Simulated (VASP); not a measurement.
# LiMnCl3 (Pm-3m) in VASP: single point with LDA+U

Aim: the single point of LiMnCl3 with LDA+U.

Everything below comes from runs of VASP 6.6.1. Logs are shortened: lines on timing, memory, paths and dates and some standing lists are left out, and cuts for length are marked.

### Step 1. The cell of the first run

It takes space group Pm-3m (No. 221, cubic). The conventional cell has a = 4.865 Å, b = 4.865 Å, c = 4.865 Å, α = 90.00°, β = 90.00°, γ = 90.00°. Within 4.5 Å of Li (site symmetry m-3m) lie 12 Cl at 3.44 Å and 8 Mn at 4.21 Å. Within 3.2 Å of Mn (site symmetry m-3m) lie 6 Cl at 2.43 Å. Cl (site symmetry 4/mmm) has 2 Mn at 2.43 Å within 3.2 Å.

### Step 2. Single point, LDA+U, collinear spin, ferromagnetic start

INCAR

```
PREC = Accurate
ENCUT = 520
EDIFF = 1E-6
ISMEAR = -1
SIGMA = 0.1
LREAL = False
LASPH = True
NELM = 150
ALGO = Normal
ISIF = 2
LWAVE = False
LCHARG = False
ISPIN = 2
MAGMOM = 0 4.75 0.08 0.08 0.08
LORBIT = 11
LMAXMIX = 4
LDAU = True
LDAUTYPE = 2
LDAUL = -1 2 -1
LDAUU = 0 2.4 0
LDAUJ = 0 0 0
LDAUPRINT = 1
GGA = CA
NBANDS = 30
```

KPOINTS

```
Automatic mesh
0
Gamma
  6 6 6
```

POSCAR

```
LiMnCl3
1.0
    4.8648678700      0.0000000000      0.0000000000
    0.0000000000      4.8648678700      0.0000000000
    0.0000000000      0.0000000000      4.8648678700
Li Mn Cl
1 1 3
Direct
    0.0000000000      0.0000000000      0.0000000000
    0.5000000000      0.5000000000      0.5000000000
    0.5000000000      0.0000000000      0.5000000000
    0.5000000000      0.5000000000      0.0000000000
    0.0000000000      0.5000000000      0.5000000000
```

Potentials or basis: VASP PAW LDA potentials, release 64 (Li_sv, Mn_pv, Cl).

The run is started by

```
$ cat potpaw_LDA.64/Li_sv/POTCAR potpaw_LDA.64/Mn_pv/POTCAR potpaw_LDA.64/Cl/POTCAR > POTCAR
$ mpirun -np 1 vasp_std > vasp.out
```

OUTCAR:

```text
PREC = Accurate
   ENCUT = 520
   EDIFF = 1E-6
   ISMEAR = -1
   LREAL = False
   LASPH = True
   NELM = 150
   ISIF = 2
   ISPIN = 2
   LORBIT = 11
   GGA = CA

 ion  position               nearest neighbor table
   1  0.000  0.000  0.000-
   2  0.500  0.500  0.500-   3 2.43   4 2.43   5 2.43   4 2.43   3 2.43   5 2.43
   3  0.500  0.000  0.500-   2 2.43   2 2.43
   4  0.500  0.500  0.000-   2 2.43   2 2.43
   5  0.000  0.500  0.500-   2 2.43   2 2.43

  LATTYP: Found a simple cubic cell.
 ALAT       =     4.8648678700

  Lattice vectors:

 A1 = (   4.8648678700,   0.0000000000,   0.0000000000)
 A2 = (   0.0000000000,   4.8648678700,   0.0000000000)
 A3 = (   0.0000000000,   0.0000000000,   4.8648678700)

Analysis of symmetry for initial positions (statically):
=====================================================================
 Subroutine PRICEL returns:
 Original cell was already a primitive cell.

 Routine SETGRP: Setting up the symmetry group for a
 simple cubic supercell.

 Subroutine GETGRP returns: Found 48 space group operations
 (whereof 48 operations were pure point group operations)
 out of a pool of 48 trial point group operations.

The static configuration has the point symmetry O_h .

Analysis of symmetry for dynamics (positions and initial velocities):
=====================================================================
 Subroutine PRICEL returns:
 Original cell was already a primitive cell.

 Routine SETGRP: Setting up the symmetry group for a
 simple cubic supercell.

 Subroutine GETGRP returns: Found 48 space group operations
 (whereof 48 operations were pure point group operations)
 out of a pool of 48 trial point group operations.

The dynamic configuration has the point symmetry O_h .

Analysis of structural, dynamic, and magnetic symmetry:
=====================================================================
 Subroutine PRICEL returns:
 Original cell was already a primitive cell.

 Routine SETGRP: Setting up the symmetry group for a
 simple cubic supercell.

 Subroutine GETGRP returns: Found 48 space group operations
[... 174 lines left out ...]
  o =  0.9282  v =  0.0000 -0.9994  0.0000  0.0338 -0.0000  0.0000  0.0000  0.0000  0.0000  0.0000      0.0000  0.0000  0.0000  0.0000  0.0000  0.0000  0.0000  0.0000  0.0000  0.0000
  o =  0.9588  v =  0.0000  0.0000  1.0000  0.0000  0.0014  0.0000  0.0000  0.0000  0.0000  0.0000      0.0000  0.0000  0.0000  0.0000  0.0000  0.0000  0.0000  0.0000  0.0000  0.0000
  o =  0.9588  v =  0.0000 -0.0000 -0.0014 -0.0000  1.0000  0.0000  0.0000  0.0000  0.0000  0.0000      0.0000  0.0000  0.0000  0.0000  0.0000  0.0000  0.0000  0.0000  0.0000  0.0000

 number of electron      37.0000019 magnetization       4.9998731

 Free energy of the ion-electron system (eV)
  ---------------------------------------------------
  ext. energy  EPLUGINS =         0.00000000
  ---------------------------------------------------
  free energy    TOTEN  =       -23.02003853 eV

  energy without entropy =      -23.01991806  energy(sigma->0) =      -23.01997830

 E-fermi :   3.3134     XC(G=0):  -8.6779

 val. band max:        2.6070920064   @ k =   0.5000   0.5000   0.5000
 cond. band min:       4.0490789362   @ k =   0.0000   0.0000   0.0000
 fundamental gap:      1.4419869297
 Fermi energy:         3.3134454543

 spin component 1

 k-point     1 :       0.0000    0.0000    0.0000
  band No.  band energies     occupation
      1     -47.2911      1.00000
      2     -47.2911      1.00000
      3     -47.2911      1.00000
      4     -44.7417      1.00000
      5     -13.4999      1.00000
      6     -12.5165      1.00000
[... 649 lines left out ...]
     29      12.1428      0.00000
     30      12.1428      0.00000
 Fermi energy:         3.3134454543

 spin component 2

 k-point     1 :       0.0000    0.0000    0.0000
  band No.  band energies     occupation
      1     -44.7406      1.00000
      2     -42.8790      1.00000
      3     -42.8790      1.00000
      4     -42.8790      1.00000
      5     -13.3497      1.00000
      6     -12.3411      1.00000
[... 649 lines left out ...]
     29      12.5279      0.00000
     30      12.5359      0.00000

------------------------ aborting loop because EDIFF is reached ----------------------------------------

  FORCE on cell =-STRESS in cart. coord.  units (eV):
  Direction    XX          YY          ZZ          XY          YZ          ZX
  --------------------------------------------------------------------------------------
  -------------------------------------------------------------------------------------
  Total       -0.1845705     -0.1845705     -0.1845705      0.0000000      0.0000000     -0.0000000
  in kB       -2.5683820     -2.5683820     -2.5683820      0.0000000      0.0000000     -0.0000000
  external PRESSURE =      -2.5683820 kB  Pullay stress =       0.0000000 kB

 VOLUME and BASIS-vectors are now :
 -----------------------------------------------------------------------------
  energy-cutoff  :      520.00
  volume of cell :      115.14
      direct lattice vectors                 reciprocal lattice vectors
     4.864867870  0.000000000  0.000000000     0.205555429  0.000000000  0.000000000
     0.000000000  4.864867870  0.000000000     0.000000000  0.205555429  0.000000000
     0.000000000  0.000000000  4.864867870     0.000000000  0.000000000  0.205555429

 POSITION                                       TOTAL-FORCE (eV/Angst)
 -----------------------------------------------------------------------------------
      0.00000      0.00000      0.00000         0.000000      0.000000      0.000000
      2.43243      2.43243      2.43243         0.000000      0.000000      0.000000
      2.43243      0.00000      2.43243         0.000000      0.000000      0.000000
      2.43243      2.43243      0.00000         0.000000      0.000000      0.000000
      0.00000      2.43243      2.43243         0.000000      0.000000      0.000000
 -----------------------------------------------------------------------------------
    total drift:                                0.000000      0.000000      0.000000

  FREE ENERGIE OF THE ION-ELECTRON SYSTEM (eV)
  ---------------------------------------------------
  free  energy   TOTEN  =       -23.0200385313 eV

  energy  without entropy=      -23.0199180619  energy(sigma->0) =      -23.01997830

 total charge

# of ion       s       p       d       tot
------------------------------------------
    1        1.985   0.008   0.000   1.993
    2        0.223   6.198   4.958  11.379
    3        1.591   3.541   0.000   5.132
    4        1.591   3.541   0.000   5.132
    5        1.591   3.541   0.000   5.132
--------------------------------------------------
tot          6.981  16.828   4.958  28.767

 magnetization (x)

# of ion       s       p       d       tot
------------------------------------------
    1        0.000   0.000   0.000   0.000
    2        0.031   0.031   4.418   4.480
    3        0.008   0.054   0.000   0.062
    4        0.008   0.054   0.000   0.062
    5        0.008   0.054   0.000   0.062
--------------------------------------------------
tot          0.056   0.193   4.418   4.666
```

OSZICAR:

```text
N       E                     dE             d eps       ncg     rms          rms(c)
DAV:   1     0.284073504915E+03    0.28407E+03   -0.17552E+04  2688   0.115E+03
DAV:   2     0.251550260168E+01   -0.28156E+03   -0.26399E+03  2738   0.282E+02
DAV:   3    -0.225834955974E+02   -0.25099E+02   -0.24838E+02  3156   0.875E+01
DAV:   4    -0.235617784854E+02   -0.97828E+00   -0.97351E+00  4050   0.149E+01
DAV:   5    -0.235749749613E+02   -0.13196E-01   -0.13184E-01  3114   0.164E+00    0.137E+01
DAV:   6    -0.227971646509E+02    0.77781E+00   -0.52734E+00  3082   0.205E+01    0.119E+01
DAV:   7    -0.229845039704E+02   -0.18734E+00   -0.84237E-01  2706   0.574E+00    0.736E+00
DAV:   8    -0.230106687569E+02   -0.26165E-01   -0.71779E-02  3410   0.195E+00    0.361E+00
DAV:   9    -0.230168044718E+02   -0.61357E-02   -0.12827E-02  3392   0.929E-01    0.367E-01
DAV:  10    -0.230199349979E+02   -0.31305E-02   -0.35896E-03  3462   0.628E-01    0.182E-01
DAV:  11    -0.230200662677E+02   -0.13127E-03   -0.33653E-04  3254   0.140E-01    0.957E-02
DAV:  12    -0.230200166241E+02    0.49644E-04   -0.24214E-04  3086   0.915E-02    0.539E-02
DAV:  13    -0.230200391196E+02   -0.22495E-04   -0.44999E-05  3572   0.489E-02    0.200E-02
DAV:  14    -0.230200387092E+02    0.41039E-06   -0.18390E-05  3374   0.274E-02    0.112E-02
DAV:  15    -0.230200385313E+02    0.17788E-06   -0.14599E-06  2664   0.764E-03
   1 F= -.23020039E+02 E0= -.23019978E+02  d E =-.120469E-03  mag=     4.9999
```

Wall time 63 s (1 thread of Intel Xeon Platinum 8488C (Sapphire Rapids), shared host); peak memory 0.24 GiB.

Results:

```
Free energy                                           : -23.0200 eV
Band gap on the k mesh                                : 1.44 eV (least direct gap 2.28 eV)
Net moment                                            : 5.00 μB per cell
Site moments                                          : Li +0.00; Mn +4.48; Cl +0.06 μB
Valence electrons inside the program's atomic spheres : Li 1.99; Mn 11.38; Cl 5.13
```

Levels at points of the mesh, in eV from the valence-band top:
Spin up:
| k point | band 17 | band 18 | band 19 | band 20 | band 21 | band 22 | band 23 | band 24 | band 25 | band 26 |
| --- | --- | --- | --- | --- | --- | --- | --- | --- | --- | --- |
| (0.00, 0.00, 0.00) | -2.99 | -2.99 | -2.72 | -2.72 | -2.72 | 1.69 | 2.19 | 5.91 | 5.91 | 6.75 |
| (0.50, 0.00, 0.00) | -2.79 | -2.79 | -2.40 | -2.40 | -1.99 | 3.50 | 3.73 | 5.11 | 5.58 | 5.58 |
| (0.50, 0.50, 0.00) | -2.67 | -2.37 | -2.37 | -2.13 | -0.01 | 4.03 | 4.63 | 4.91 | 4.91 | 6.52 |
| (0.50, 0.50, 0.50) | -2.12 | -2.12 | -2.12 | 0.00 | 0.00 | 2.46 | 5.13 | 5.13 | 5.13 | 6.25 |
Spin down:
```csv
k point,band 12,band 13,band 14,band 15,band 16,band 17,band 18,band 19,band 20,band 21
"(0.00, 0.00, 0.00)",-2.90,-2.90,-2.59,-2.59,-2.59,1.44,1.44,1.44,1.72,2.14
"(0.50, 0.00, 0.00)",-3.58,-3.58,-3.15,-2.68,-2.68,1.49,2.14,2.34,2.34,2.50
"(0.50, 0.50, 0.00)",-3.57,-3.57,-3.52,-3.52,-2.04,2.27,2.35,2.35,2.67,4.07
"(0.50, 0.50, 0.50)",-4.11,-4.11,-2.03,-2.03,-2.03,2.49,2.68,2.68,2.68,4.36
```

Eigenvalues of the final occupation matrices:
```
    site  spin  trace               eigenvalues
site 2 d     1   4.70  0.93 0.93 0.93 0.96 0.96
site 2 d     2   0.28  0.03 0.03 0.03 0.10 0.10
```

Caveat: the cutoff is under 1.25 times the usual one of these potentials, so pressure, stress and relaxed cells hold a basis-set (Pulay) error; a cell with one magnetic atom can't hold antiferromagnetic order, which such compounds often take.
